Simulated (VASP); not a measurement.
**InP(110): relaxation, ionisation energy and affinity**

Aim: ionisation energy and electron affinity of InP(110), from a slab and a bulk run lined up through core potentials. The crystal is strained by +3 % in the plane, against this functional's own lattice.

Method: PBE; plane waves and PAW (In, P), in the first sound run; inputs show where later runs differ, in VASP 6.6.1.

This is a report of a sequence of runs, with most program output left out.

### Step 1. Starting point

The structure is cubic, space group F-43m (No. 216). Conventional cell: a = 5.999 Å, b = 5.999 Å, c = 5.999 Å, α = 90.00°, β = 90.00°, γ = 90.00°. In has 4 P at 2.60 Å nearest. Nearest to P lie 4 In at 2.60 Å. Farther neighbours are not listed.

Coordinates:

```
In P
1.0
     0.00000    2.99939    2.99939
     2.99939    0.00000    2.99939
     2.99939    2.99939    0.00000
In P
1 1
Direct
  0.00000 0.00000 0.00000
  0.25000 0.25000 0.25000
```

### Step 2. Relax the host again, on a new basis

The volume changed by more than 5 %, so the plane waves of the start no longer fit; a second relaxation removes that error.

INCAR reads:

```
SYSTEM = InP
PREC = Accurate
ENCUT = 350
EDIFF = 1E-06
NELM = 120
ISMEAR = 0
SIGMA = 0.03
LREAL = .FALSE.
ALGO = Normal
GGA = PE
NBANDS = 10
LORBIT = 11
LWAVE = .FALSE.
LCHARG = .FALSE.
KPAR = 4
IBRION = 2
NSW = 30
ISIF = 3
EDIFFG = -0.02
POTIM = 0.4
```

POSCAR reads:

```
InP
1.0
    0.0000000000      2.9993938375      2.9993938375
    2.9993938375      0.0000000000      2.9993938375
    2.9993938375      2.9993938375      0.0000000000
In P
1 1
Direct
    0.0000000000      0.0000000000      0.0000000000
    0.2500000000      0.2500000000      0.2500000000
```

KPOINTS reads:

```
Automatic mesh
0
Gamma
6 6 6
0 0 0
```

PAW data sets: In and P (PBE family, release 64).

The run is started by

```console
$ mpirun -np 4 vasp_std
```

The job ended after 3.2 s (4 MPI ranks of AMD EPYC 7R43, shared host; peak memory 0.46 GiB; 9 s of CPU time).

The data set In keeps the semicore shell frozen, which is cheaper and a little less accurate. The run keeps the 24 symmetry operations of its start, so it cannot find a distortion of lower symmetry.

Little changed from the start: no atom moved by 0.005 Å and no cell edge by 0.1 %.

This step gave:

| Property | Result |
| --- | --- |
| electronic cycles | 13 |
| electrons | 8 |
| free energy (TOTEN) | -8.333 eV |
| Fermi energy | 3.434 eV |

The start already met the threshold, so nothing moved.

### Step 3. Relax the strained bulk along the normal

This step: PBE; plane waves and PAW (In, P); invented cell (VASP 6.6.1).

System of this step: InP. Symmetry: Imm2, No. 44, orthorhombic system. The conventional cell has a = 4.242 Å, b = 4.369 Å, c = 6.179 Å, α = 90.00°, β = 90.00°, γ = 90.00°. Nearest to In lie 4 P at 2.62 to 2.68 Å. Nearest to P lie 4 In at 2.62 to 2.68 Å. Farther neighbours are not listed.

With the plane strained, the crystal finds a new spacing along the normal.

INCAR reads:

```
SYSTEM = InP
PREC = Accurate
ENCUT = 420
EDIFF = 1E-06
NELM = 120
ISMEAR = 0
SIGMA = 0.03
LREAL = .FALSE.
ALGO = Normal
GGA = PE
NBANDS = 14
LORBIT = 11
LWAVE = .FALSE.
LCHARG = .FALSE.
KPAR = 4
IBRION = 2
NSW = 30
ISIF = 3
EDIFFG = -0.01
POTIM = 0.4
LATTICE_CONSTRAINTS = .FALSE. .FALSE. .TRUE.
```

POSCAR reads:

```
InP
1.0
    4.3690369472      0.0000000000      0.0000000000
    0.0000000000      6.1787513053      0.0000000000
    0.0000000000      0.0000000000      4.2417834439
In P
2 2
Direct
    0.0000000000      0.0000000000      0.0000000000
    0.5000000000      0.5000000000      0.5000000000
    0.0000000000      0.7500000000      0.5000000000
    0.5000000000      0.2500000000      0.0000000000
```

KPOINTS reads:

```
Automatic mesh
0
Gamma
6 5 6
0 0 0
```

The run is started by

```console
$ mpirun -np 4 vasp_std
```

Elapsed: 40 s, on 4 MPI ranks; peak memory 0.85 GiB.

The gap is read on the k-mesh alone, so it is an upper bound where the band edges lie off the mesh. The gap is under twice the smearing width, so the edge states are partly filled and the run can't tell a small gap from a semimetal. The run keeps the 4 symmetry operations of its start, so it cannot find a distortion of lower symmetry.

The steps of the relaxation:

```csv
step,energy less that of the first step (eV),largest force (eV/Å),pressure (GPa),volume (Å³)
1,0.0000,0.1558,-3.01,114.51
2,-0.0096,0.1370,-2.58,113.45
3,-0.0131,0.1208,-2.13,112.42
4,-0.0152,0.0236,-2.20,112.52
5,-0.0153,0.0015,-2.21,112.54
6,-0.0153,0.0039,-2.21,112.54
7,-0.0153,0.0023,-2.19,112.47
```

```csv
cell as run,before,after,change
a (Å),4.369,4.369,+0.0 %
b (Å),6.179,6.179,+0.0 %
c (Å),4.242,4.166,-1.8 %
volume (Å³/atom),28.63,28.12,-1.8 %
```

The atoms that moved most (Å, as changes of fractional coordinates times the final cell):

```csv
atom,dx,dy,dz,length
P3,0.000,-0.021,0.000,0.021
In2,0.000,0.021,0.000,0.021
In1,0.000,0.021,0.000,0.021
P4,0.000,-0.021,0.000,0.021
```

The relaxed structure:

```xyz
4
Lattice="4.3690 0.0000 0.0000 0.0000 6.1788 0.0000 0.0000 0.0000 4.1663" Properties=species:S:1:pos:R:3 pbc="T T T"
In    0.0000    0.0207    0.0000
In    2.1845    3.1101    2.0831
P     0.0000    4.6134    2.0831
P     2.1845    1.5240    0.0000
```

This step gave:

* electronic cycles: 45
* electrons: 16
* free energy (TOTEN): -16.61 eV
* energy at zero smearing: -16.61 eV
* Fermi energy: 3.034 eV
* metallic: no
* gap on the k-mesh: 0.02990 eV

The run ended after 7 ionic steps, 0.015 eV below its first step, once forces and stress met EDIFFG = -0.01.

No direct gap is given, since this cell folds other wave vectors onto the zone centre.

### Step 4. Band edges of the strained bulk

The strained bulk gives the band edges and core potentials for the line-up.

INCAR reads:

```
SYSTEM = InP
PREC = Normal
ENCUT = 320
EDIFF = 1E-06
NELM = 120
ISMEAR = 0
SIGMA = 0.03
LREAL = .FALSE.
ALGO = Normal
GGA = PE
NBANDS = 14
LORBIT = 11
LWAVE = .FALSE.
LCHARG = .FALSE.
KPAR = 4
```

POSCAR reads:

```
InP
1.0
    4.3690369472      0.0000000000      0.0000000000
    0.0000000000      6.1787513053      0.0000000000
    0.0000000000      0.0000000000      4.1662826211
In P
2 2
Direct
    0.0000000000      0.0033462606      0.0000000000
    0.5000000000      0.5033462606      0.5000000000
    0.0000000000      0.7466537394      0.5000000000
    0.5000000000      0.2466537394      0.0000000000
```

KPOINTS reads:

```
Automatic mesh
0
Gamma
10 7 11
0 0 0
```

The run is started by

```console
$ mpirun -np 4 vasp_std
```

It took 11 s on 4 MPI ranks; peak memory 0.71 GiB.

Numbers from this step:

```yaml
electronic_cycles: 13
free_energy_toten: -16.62 eV
fermi_energy: 3.043 eV
gap_on_the_k_mesh: 0.02750 eV
```

No direct gap is given, since this cell folds other wave vectors onto the zone centre.

### Step 5. Surface relaxation

This step: PBE; plane waves and PAW (In, P) (VASP 6.6.1).

System of this step: InP(110). The cell holds 18 atoms: 9 In and 9 P. Its edges and angles: a = 4.369 Å, b = 6.179 Å, c = 32.665 Å, α = 90.0°, β = 90.0°, γ = 90.0°. It derives from InP. 9 layers, strained by +3 % in the plane. Vacuum lies along c.

All atoms relax at the fixed cell.

INCAR reads:

```
SYSTEM = InP
PREC = Normal
ENCUT = 320
EDIFF = 1E-05
NELM = 120
ISMEAR = 0
SIGMA = 0.03
LREAL = Auto
ALGO = Fast
GGA = PE
NBANDS = 54
LORBIT = 11
LWAVE = .FALSE.
LCHARG = .FALSE.
KPAR = 2
NCORE = 2
IBRION = 2
NSW = 60
ISIF = 2
EDIFFG = -0.03
POTIM = 0.4
MAXMIX = 40
IDIPOL = 3
LDIPOL = .TRUE.
DIPOL = 0.5 0.5 0.5
```

POSCAR reads:

```
InP
1.0
    4.3690369472      0.0000000000      0.0000000000
    0.0000000000      6.1787513053      0.0000000000
    0.0000000000      0.0000000000     32.6651304844
In P
9 9
Direct
    0.0000000000      0.0000000000      0.2449094800
    0.5000000000      0.5000000000      0.3086821100
    0.0000000000      0.0000000000      0.3724547400
    0.5000000000      0.5000000000      0.4362273700
    0.0000000000      0.0000000000      0.5000000000
    0.5000000000      0.5000000000      0.5637726300
    0.0000000000      0.0000000000      0.6275452600
    0.5000000000      0.5000000000      0.6913178900
    0.0000000000      0.0000000000      0.7550905200
    0.0000000000      0.7500000000      0.3086821100
    0.5000000000      0.2500000000      0.2449094800
    0.0000000000      0.7500000000      0.4362273700
    0.5000000000      0.2500000000      0.3724547400
    0.0000000000      0.7500000000      0.5637726300
    0.5000000000      0.2500000000      0.5000000000
    0.0000000000      0.7500000000      0.6913178900
    0.5000000000      0.2500000000      0.6275452600
    0.5000000000      0.2500000000      0.7550905200
```

KPOINTS reads:

```
Automatic mesh
0
Gamma
6 4 1
0 0 0
```

The run is started by

```console
$ mpirun -np 4 vasp_std
```

The job ended after 5.4 min (4 MPI ranks; peak memory 0.97 GiB; 21 min of CPU time).

Relaxation path (22 of 25):

```csv
step,energy less that of the first step (eV),largest force (eV/Å)
1,0.0000,1.7499
2,-0.4114,1.4344
3,-0.7760,0.8917
4,-0.7897,0.8363
6,-1.2638,0.4005
7,-1.3136,0.1820
8,-1.3137,0.1856
9,-1.3288,0.1413
10,-1.3324,0.1518
11,-1.3422,0.0814
12,-1.3434,0.0693
14,-1.3469,0.0692
15,-1.3496,0.0519
16,-1.3506,0.0508
17,-1.3523,0.0426
18,-1.3526,0.0453
19,-1.3537,0.0535
20,-1.3538,0.0625
22,-1.3553,0.0575
23,-1.3559,0.0571
24,-1.3563,0.0452
25,-1.3569,0.0241
```

The atoms that moved most (Å):

```csv
atom,dx,dy,dz,length
In1,0.000,0.378,0.475,0.607
In9,0.000,0.378,-0.475,0.607
P18,0.000,0.053,0.190,0.198
P11,0.000,0.053,-0.190,0.198
In8,0.000,-0.049,0.094,0.106
In2,0.000,-0.049,-0.094,0.106
P10,0.000,-0.099,0.002,0.099
P16,0.000,-0.099,-0.002,0.099
```

The relaxed structure:

```xyz
18
Lattice="4.3690 0.0000 0.0000 0.0000 6.1788 0.0000 0.0000 0.0000 32.6651" Properties=species:S:1:pos:R:3
In    0.0000    0.3777    8.4754
In    2.1845    3.0402    9.9891
In    0.0000   -0.0399   12.1880
In    2.1845    3.0424   14.2322
In    0.0000   -0.0279   16.3326
In    2.1845    3.0424   18.4329
In    0.0000   -0.0399   20.4771
In    2.1845    3.0402   22.6760
In    0.0000    0.3777   24.1898
P     0.0000    4.5355   10.0847
P     2.1845    1.5978    7.8096
P     0.0000    4.5541   14.2571
P     2.1845    1.4791   12.1338
P     0.0000    4.5541   18.4081
P     2.1845    1.4714   16.3326
P     0.0000    4.5355   22.5804
P     2.1845    1.4791   20.5314
P     2.1845    1.5978   24.8555
```

This step gave:

| Item | Value |
| --- | --- |
| electronic cycles | 186 |
| electrons | 72 |
| free energy (TOTEN) | -72.9269 eV |
| Fermi energy | -0.4867 eV |
| dipole moment | 0, 0, 0 e·Å |
| gap on the k-mesh | 0.6581 eV |
| least direct gap on the k-mesh | 0.6581 eV |

The run ended after 25 ionic steps, 1.357 eV below its first step, once the forces on the free atoms met EDIFFG = -0.03.

### Step 6. Vacuum level and density of states

A static run writes the electrostatic potential without exchange and correlation (LVHAR), which is flat in the vacuum and gives the level to count from. The dipole correction cancels the field that unlike faces would set up across the vacuum.

INCAR reads:

```
SYSTEM = InP
PREC = Normal
ENCUT = 320
EDIFF = 1E-06
NELM = 120
ISMEAR = 0
SIGMA = 0.03
LREAL = Auto
ALGO = Fast
GGA = PE
NBANDS = 54
LORBIT = 11
LWAVE = .FALSE.
LCHARG = .TRUE.
KPAR = 2
IDIPOL = 3
LDIPOL = .TRUE.
DIPOL = 0.5 0.5 0.5
LVHAR = .TRUE.
LVACPOTAV = .TRUE.
NEDOS = 1500
```

POSCAR reads:

```
InP
1.0
    4.3690369472      0.0000000000      0.0000000000
    0.0000000000      6.1787513053      0.0000000000
    0.0000000000      0.0000000000     32.6651304844
In P
9 9
Direct
    0.0000000000      0.0611276024      0.2594620444
    0.5000000000      0.4920359428      0.3058027944
    0.0000000000      0.9935347257      0.3731193759
    0.5000000000      0.4923957285      0.4356996853
    0.0000000000      0.9954890062      0.5000000000
    0.5000000000      0.4923957285      0.5643003147
    0.0000000000      0.9935347257      0.6268806241
    0.5000000000      0.4920359428      0.6941972056
    0.0000000000      0.0611276024      0.7405379556
    0.0000000000      0.7340550569      0.3087297740
    0.5000000000      0.2585985960      0.2390819148
    0.0000000000      0.7370606220      0.4364612065
    0.5000000000      0.2393801215      0.3714588115
    0.0000000000      0.7370606220      0.5635387935
    0.5000000000      0.2381342022      0.5000000000
    0.0000000000      0.7340550569      0.6912702260
    0.5000000000      0.2393801215      0.6285411885
    0.5000000000      0.2585985960      0.7609180852
```

KPOINTS is that of step 5.

KPOINTS_OPT reads:

```
Line mode
14
Line-mode
Reciprocal
  0.00000000   0.00000000   0.00000000 GAMMA
  0.50000000   0.00000000   0.00000000 X

  0.50000000   0.00000000   0.00000000 X
  0.50000000   0.50000000   0.00000000 S

  0.50000000   0.50000000   0.00000000 S
  0.00000000   0.50000000   0.00000000 Y

  0.00000000   0.50000000   0.00000000 Y
  0.00000000   0.00000000   0.00000000 GAMMA

  0.00000000   0.00000000   0.00000000 GAMMA
  0.50000000   0.50000000   0.00000000 S
```

The run is started by

```console
$ mpirun -np 4 vasp_std
```

Elapsed: 2.8 min, on 4 MPI ranks; peak memory 1.2 GiB; 11 min of CPU time.

Numbers from this step:

```
electronic cycles                                 : 33
Fermi energy                                      : -0.5004 eV
least gap on mesh and path                        : 0.6541 eV
least direct gap on mesh and path                 : 0.6582 eV
vacuum levels                                     : 4.672, 4.672 eV
ionisation potentials of the upper and lower face : 5.3, 5.3 eV
electron affinities of the upper and lower face   : 4.646, 4.646 eV
```

The electronic bands at the labelled points (eV, zero at the valence-band top; v1 is the highest filled band, c1 the lowest empty one):

```csv
point,v4,v3,v2,v1,c1,c2,c3,c4
Γ,-0.13,-0.13,-0.06,0.00,0.65,1.26,1.70,1.87
0.46 of the way,-0.88,-0.67,-0.42,-0.12,2.06,2.26,2.29,2.42
X,-1.12,-0.84,-0.55,-0.40,1.42,1.50,2.22,2.26
0.54 of the way,-0.93,-0.86,-0.51,-0.36,1.72,1.81,2.38,2.42
S,-0.89,-0.79,-0.51,-0.32,1.42,1.84,1.86,2.59
0.54 of the way,-0.71,-0.69,-0.38,-0.35,2.24,2.32,2.52,2.56
Y,-0.80,-0.79,-0.51,-0.51,1.25,1.28,1.59,1.61
0.54 of the way,-0.43,-0.43,-0.24,-0.14,1.44,1.45,1.56,1.65
Γ,-0.13,-0.13,-0.06,0.00,0.65,1.26,1.70,1.87
0.54 of the way,-0.71,-0.66,-0.41,-0.24,1.80,2.14,2.32,2.38
S,-0.89,-0.79,-0.51,-0.32,1.42,1.84,1.86,2.59
```

Of the projections kept (In, P), the largest for each band there; the rest of the weight can lie on other orbitals:

```csv
point,v4,v3,v2,v1,c1,c2,c3,c4
Γ,P 0.61,P 0.63,P 0.65,P 0.68,In 0.52,P 0.51,In 0.55,In 0.76
X,P 0.54,P 0.54,P 0.64,P 0.64,In 0.88,In 0.89,In 0.72,In 0.84
S,P 0.55,P 0.55,P 0.63,P 0.66,In 0.76,In 0.73,In 0.63,In 0.68
Y,P 0.54,P 0.55,P 0.58,P 0.57,In 0.72,In 0.69,In 0.72,In 0.60
Γ,P 0.61,P 0.63,P 0.65,P 0.68,In 0.52,P 0.51,In 0.55,In 0.76
S,P 0.55,P 0.55,P 0.63,P 0.66,In 0.76,In 0.73,In 0.63,In 0.68
```

The planar average of the electrostatic potential oscillates, so the rows of the table below give means over windows of 2.15 Å about each position, cut where the curve ends. Its maxima inside the range that stand out by 2 % of the span (Å: eV): 8.8: -1.75, 11.1: 0.967, 13.2: 0.466, 15.3: 0.624, 17.4: 0.624, 19.5: 0.466, 21.6: 0.967, 23.8: -1.75. Its minima: 7.9: -4.97, 10.1: -6.91, 12.1: -6.61, 14.3: -6.65, 16.3: -6.66, 18.4: -6.65, 20.5: -6.61, 22.6: -6.91, 24.7: -4.97.

Zero at the Fermi level. Table of planar average of the electrostatic potential by height; means over each step:

height (Å), planar average of the electrostatic potential (eV) and a bar from the least value:
```
     1.07       5.17 ##############################
     3.22       5.17 ##############################
     5.37       5.10 ##############################
     7.52      -0.70 ###########
     9.67      -3.89 
    11.82      -2.76 ####
    13.97      -2.91 ###
    16.12      -2.85 ###
    18.27      -2.86 ###
    20.42      -2.80 ####
    22.57      -3.45 #
    24.72      -1.90 #######
    26.87       4.93 #############################
    29.02       5.17 ##############################
    31.17       5.17 ##############################
```

Density of states in the PAW spheres, an atom over height of the layer and energy from the Fermi level.

Ten even steps from '0' (0.00 states/eV) to '9' (1.35 states/eV), each cell a mean:
```
000000000000000
000000000000000
421220111112124
632332232233236
434333344433434
334444444444433
224344433443422
123324433333321
012212322222210
011000000000110
021000000000120
021001100100120
032102101111230
144114312231441
158228926652851
000001100000000
000000000000000
000000000000000
000000000000000
000000000000000
000000000000000
000000000000000
```
Columns: height of the layer (Å) from 7.8 to 24.9 (not evenly spaced); rows upwards: energy from the Fermi level (eV) from -7.9 to 0.5.

Electrostatic potential energy in the cb plane at fractional x = 0.000, with atoms of In and P within 0.2 Å of it. With pseudopotentials it is smooth inside the atoms' cores, unlike the true potential.

Values in eV, 9 rows by 16 columns, each cell a mean:
```
  5   5   5   5   5   4   3  -6 -20  -7  -2 -21 -29  -5  -2 -18
  5   5   5   5   5   4   4   2   0 -19 -25  -6  -9 -15 -29  -5
  5   5   5   5   5   4   4   4   3 -25 -32   0   2 -20 -36  -1
  5   5   5   5   5   5   5   4   4  -7 -11   3   4  -4 -12   2
  5   5   5   5   5   5   5   4   4   3   2   4   4   3   3   4
  5   5   5   5   5   5   5   4   3   3   3   4   4   3   3   4
  5   5   5   5   5   5   4   1  -6   0   3   2   2   3   3   3
  5   5   5   5   5   4   3 -10 -28 -11   2  -8 -13   1   3  -6
  5   5   5   5   5   4   3 -15 -34 -15   0 -23 -31  -5   2 -20
```
Columns run along c (16.0 Å, from fractional 0.00 to 0.49 of the cell; values clipped at the 3rd and 97th percentile), rows up along b (6.2 Å). Atoms in or near the plane, at fractional coordinates: In at (0.26, 0.06), In at (0.37, 0.99), P at (0.31, 0.73), P at (0.44, 0.74).

Valence density in the cb plane at fractional x = 0.000, with atoms of In and P within 0.2 Å of it. It is the smooth field of the valence electrons, not physical close to the nuclei.

Ten even steps from '0' (-0.04 e/Å³) to '9' (0.72 e/Å³), each cell a mean:
```
00000000000000000001122123333332000233333321
00000000000000000000112235676543212346666532
00000000000000000000011247999963222469989743
00000000000000000000001248814963212369318842
00000000000000000000001137713852111258327731
00000000000000000000000125888741111247887521
00000000000000000000000113565421000124564211
00000000000000000000000011222210000112222110
00000000000000000000000001111100000001111100
00000000000000000000000000100000000000000000
00000000000000000000011111000000000000000000
00000000000000000000111111100001111100000011
00000000000000000001122221110011111110000111
00000000000000000001221112111112222211001112
00000000000000000001220012211122111221111122
00000000000000000001121012221222000222111221
```
Columns run along c (16.0 Å, from fractional 0.00 to 0.49 of the cell), rows up along b (6.2 Å). Atoms in or near the plane, at fractional coordinates: In at (0.26, 0.06), In at (0.37, 0.99), P at (0.31, 0.73), P at (0.44, 0.74).

The map of layer states is cut here 0.5 eV above the Fermi level, so it leaves out the states above that.

The vacuum level lies 5.30 eV above the highest filled level at the upper face; both faces agree, as the slab has next to no dipole.

The program found no field-free point at its default tolerance, but its printed level agrees with the flat part of the planar average.

### Step 7. Lining up bulk and slab

This step: band edges against the vacuum, PBE; plane waves and PAW (VASP 6.6.1).

Derived from the runs above.

This step gave:

- ionisation energy: 5.125 eV
- offset spread: 0.01810 eV
- bulk gap: 0.02750 eV
- slab gap: 0.6541 eV
- electron affinity: 5.098 eV
- buckling: 0.6657 Å
- tilt: 28.62 degree
- surface energy, relaxed: 0.5571 J/m²

The averaged core potentials of the four middle atoms lie -3.474 eV from those of the bulk run. The bulk valence top (3.020 eV), moved by that offset, is taken from the upper vacuum level (4.672 eV).

### Step 8. Summary of results

```yaml
ionisation_energy: 5.13 eV
electron_affinity: 5.10 eV
buckling: 0.666 Å
surface_energy_relaxed: 0.557 J/m²
```

What this shows: The bulk valence-band top lies 5.13 eV below the vacuum of InP(110), strained by +3 % in the plane, and the conduction-band bottom 5.10 eV. The top layer buckles by 0.67 Å, a tilt of 29°, with P outermost, as the anion takes the dangling-bond electrons and the cation flattens towards sp². The surface costs 0.56 J/m² against the strained bulk. The bulk gap is nearly closed at this level, so the band order at the edges, and the affinity with it, are doubtful. The offsets of the four middle atoms spread by 0.02 eV; a shift common to all four would not show in it. The bulk edges are read on a mesh, so a band minimum between its points makes the gap too large and the affinity too small. One thickness was run. Semilocal band edges put the valence top too high and the gap too small. Spin-orbit coupling, left out here, would raise the valence top further.

[Lines on the potential files, build, host, timing and source positions are cut from VASP's logs without a mark.]

[Logs are printed without paths, hosts, clocks, repeated set-up lines and the standing remarks that a program may print on its own settings, such as how far it seeks lower states.]

[Hosts, paths, dates, database ids (printed as entryN), source tags and the programs' standing remarks are cut or masked in the printed files.]

[Runs that stopped without an error message from VASP are left out.]

[In band tables of VASP the shares of atoms and orbitals are scaled to a sum of 1 inside the atoms' spheres.]
